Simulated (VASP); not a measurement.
## AlP (relaxed from the layered h-BN type structure, space group P6_3/mmc): computed properties

Calculation: PBE GGA, VASP's PBE PAW potentials (set 64) (plane waves; VASP).

* **space group**: P6_3/mmc (194)
* **cell**: a = b = 4.079 Å, c = 5.519 Å, α = β = 90.00°, γ = 120.00°
* **volume per atom**: 19.88 Å³/atom
* **band gap (over mesh and band path)**: none (metal, semimetal or under 0.01 eV)
* **density**: 2.42 g/cm³

```
CELL_PARAMETERS angstrom
      4.07865     0.00000     0.00000
     -2.03933     3.53221     0.00000
      0.00000     0.00000     5.51855
ATOMIC_POSITIONS crystal
  Al 0.33333 0.66667 0.25000
  Al 0.66667 0.33333 0.75000
  P  0.66667 0.33333 0.25000
  P  0.33333 0.66667 0.75000
```

The layers closed up in the relaxation (c fell from 9.80 to 5.52 Å), so this is no longer a stack of weakly bound sheets: each atom also bonds to atoms of the other kind directly above and below it.

The structure was generated: AlP was put into the layered h-BN type type (P6_3/mmc), which need not be its known phase. It was relaxed first, which changed the volume by -36 %. Symmetry was kept, so distortions that lower it aren't found.
